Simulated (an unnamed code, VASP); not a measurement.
AgB in VASP and in the unnamed code

```xyz
2
Lattice="2.9089 0.0000 0.0000 0.0000 2.9089 0.0000 0.0000 0.0000 2.9089" Properties=species:S:1:pos:R:3 pbc="T T T"
Ag    0.0000    0.0000    0.0000
B     1.4545    1.4545    1.4545
```

The cell was built by a generator and needn't be a form met in nature.

Alike in both runs: functional PBE; k mesh 6 × 6 × 6; no spin polarisation.

The unnamed code relaxed the structure, and its values are those at the end. VASP's run is a single point on that final structure, the one shown.

```csv
,VASP,unnamed code
version,VASP 6.6.1,unnamed code
potentials or method,"VASP PAW PBE potentials, release 64 (Ag, B)",PAW plane waves
plane-wave cutoff (eV),520,420
occupations,"fermi-dirac, width 0.1 eV",fermi-dirac
valence electrons in the cell,14,22
```

VASP gave:

| Quantity | Value |
| --- | --- |
| gap on the k mesh at the Fermi level (eV) | none |
| pressure (GPa) | -0.2 |

Which values does the unnamed code return?

gap on the k mesh at the Fermi level (eV): none; pressure (GPa): 0.0.

A gap of «none» marks a metal or a gap that the smearing closes. The two sets of potentials don't hold the same shells in valence.
